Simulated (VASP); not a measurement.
Calculation: PBE GGA, VASP's PBE PAW potentials (set 64) (plane waves; VASP).

The input files of a VASP run:

### KPOINTS
```
Automatic mesh
0
Gamma
10 10 6
0 0 0
```

### POSCAR
```
Tm
1
    3.5821420000     0.0000000000     0.0000000000
   -1.7910710000     3.1022260000     0.0000000000
    0.0000000000     0.0000000000     5.5170180000
Tm
2
Direct
  0.3333330000   0.6666670000   0.2500000000
  0.6666670000   0.3333330000   0.7500000000
```

INCAR:
```
SYSTEM = Tm
PREC = Accurate; ENCUT = 300; LREAL = .False.
LASPH = .True.
EDIFF = 1E-6; NELM = 100; ALGO = Normal
LMAXMIX = 6
ISMEAR = 0; SIGMA = 0.1
GGA = PE
ISPIN = 2
ISIF = 2
LWAVE = .False.; LCHARG = .False.; LORBIT = 11
```

POTCAR, in this order: Tm (PBE.64 set). Program: vasp_std. The INCAR's line for the spin-polarised start is left out here.

Output of the run:

OSZICAR:
```
       N       E                     dE             d eps       ncg     rms          rms(c)
DAV:   1     0.272499675456E+03    0.27250E+03   -0.12742E+04  8523   0.365E+03
DAV:   2     0.393866991716E+02   -0.23311E+03   -0.22391E+03  7626   0.429E+02
DAV:   3     0.123243048604E+01   -0.38154E+02   -0.37008E+02  8818   0.131E+02
DAV:   4    -0.695654419080E+01   -0.81890E+01   -0.80652E+01 12486   0.508E+01
DAV:   5    -0.750304072248E+01   -0.54650E+00   -0.53214E+00 10534   0.178E+01    0.284E+01
DAV:   6    -0.766517690581E+01   -0.16214E+00   -0.57140E-01 11032   0.868E+00    0.176E+01
DAV:   7    -0.820814964024E+01   -0.54297E+00   -0.13152E+00  8441   0.239E+01    0.145E+01
DAV:   8    -0.948235376063E+01   -0.12742E+01   -0.11944E+01  7116   0.363E+01    0.381E+01
DAV:   9    -0.795115332619E+01    0.15312E+01   -0.15773E+00  7690   0.319E+01    0.537E+00
DAV:  10    -0.796589639922E+01   -0.14743E-01   -0.45586E-01 10498   0.112E+01    0.296E+00
DAV:  11    -0.799930005250E+01   -0.33404E-01   -0.35928E-01 10998   0.550E+00    0.221E+00
DAV:  12    -0.798956140796E+01    0.97386E-02   -0.18017E-02 10974   0.305E+00    0.200E+00
DAV:  13    -0.795533279899E+01    0.34229E-01   -0.11395E-01  8910   0.623E+00    0.178E+00
DAV:  14    -0.794474269237E+01    0.10590E-01   -0.68297E-02 10592   0.382E+00    0.135E+00
DAV:  15    -0.792461839270E+01    0.20124E-01   -0.50109E-02  9687   0.533E+00    0.217E+00
DAV:  16    -0.792088357238E+01    0.37348E-02   -0.91914E-03  9449   0.152E+00    0.100E+00
DAV:  17    -0.792233226163E+01   -0.14487E-02   -0.34625E-03 10354   0.128E+00    0.603E-01
DAV:  18    -0.792246441048E+01   -0.13215E-03   -0.11573E-03 10515   0.471E-01    0.407E-01
DAV:  19    -0.792269014983E+01   -0.22574E-03   -0.48680E-04  9870   0.198E-01    0.214E-01
DAV:  20    -0.792295383213E+01   -0.26368E-03   -0.63025E-04  9103   0.645E-01    0.122E-01
DAV:  21    -0.792304857376E+01   -0.94742E-04   -0.19436E-04 10913   0.216E-01    0.147E-01
DAV:  22    -0.792298924455E+01    0.59329E-04   -0.12136E-04 10930   0.231E-01    0.118E-01
DAV:  23    -0.792297588095E+01    0.13364E-04   -0.37789E-05  9261   0.118E-01    0.599E-02
DAV:  24    -0.792297658535E+01   -0.70441E-06   -0.19429E-05  9639   0.650E-02    0.228E-02
DAV:  25    -0.792297531332E+01    0.12720E-05   -0.74299E-06  6079   0.535E-02    0.174E-02
DAV:  26    -0.792297472154E+01    0.59179E-06   -0.67599E-06  4186   0.307E-02
   1 F= -.79229747E+01 E0= -.78881101E+01  d E =-.697292E-01  mag=     2.1635
```

File OUTCAR:
```
------------------------ aborting loop because EDIFF is reached ----------------------------------------
  FORCE on cell =-STRESS in cart. coord.  units (eV):
  Direction    XX          YY          ZZ          XY          YZ          ZX
  --------------------------------------------------------------------------------------
  Total       -0.2063945     -0.2063945      0.9044178      0.0000000      0.0000000     -0.0000000
  in kB       -5.3937167     -5.3937168     23.6351879      0.0000000      0.0000000     -0.0000000
  external PRESSURE =       4.2825848 kB  Pullay stress =       0.0000000 kB
  volume of cell :       61.31
      direct lattice vectors                 reciprocal lattice vectors
     3.582142000  0.000000000  0.000000000     0.279162579  0.161174589  0.000000000
    -1.791071000  3.102226000  0.000000000     0.000000000  0.322349178  0.000000000
     0.000000000  0.000000000  5.517018000     0.000000000  0.000000000  0.181257339
 POSITION                                       TOTAL-FORCE (eV/Angst)
 -----------------------------------------------------------------------------------
     -0.00000      2.06815      1.37925        -0.000000      0.000000      0.000000
      1.79107      1.03407      4.13776         0.000000     -0.000000      0.000000
 -----------------------------------------------------------------------------------
    total drift:                               -0.005145      0.002971     -0.001459
  FREE ENERGIE OF THE ION-ELECTRON SYSTEM (eV)
  ---------------------------------------------------
  free  energy   TOTEN  =        -7.9229747215 eV

  energy  without entropy=       -7.8532455388  energy(sigma->0) =       -7.88811013

 total charge

# of ion       s       p       d       f       tot
--------------------------------------------------
    1        2.217   5.930   0.403  12.475  21.025
    2        2.217   5.930   0.403  12.475  21.025
--------------------------------------------------
tot          4.434  11.860   0.805  24.950  42.049

 magnetization (x)

# of ion       s       p       d       f       tot
--------------------------------------------------
    1        0.003  -0.041  -0.066   1.336   1.231
    2        0.003  -0.041  -0.066   1.336   1.231
--------------------------------------------------
tot          0.006  -0.082  -0.131   2.671   2.463
```
(Selected blocks of OUTCAR.)

At this cut-off the stress carries a Pulay error, which pulls relaxed volumes low. The run has a ferromagnetic start, and no other magnetic order was tried. The 4f electrons are in the valence, with no Hubbard U and no spin–orbit coupling, so PBE puts partly filled 4f bands at the Fermi level. In real Tm the 4f shell is localised, so the moment and stress here shouldn't be taken as the metal's own.

The structure comes from a computed database's Tm entry; how it stands against other phases isn't given here. The cell was not relaxed at this level.
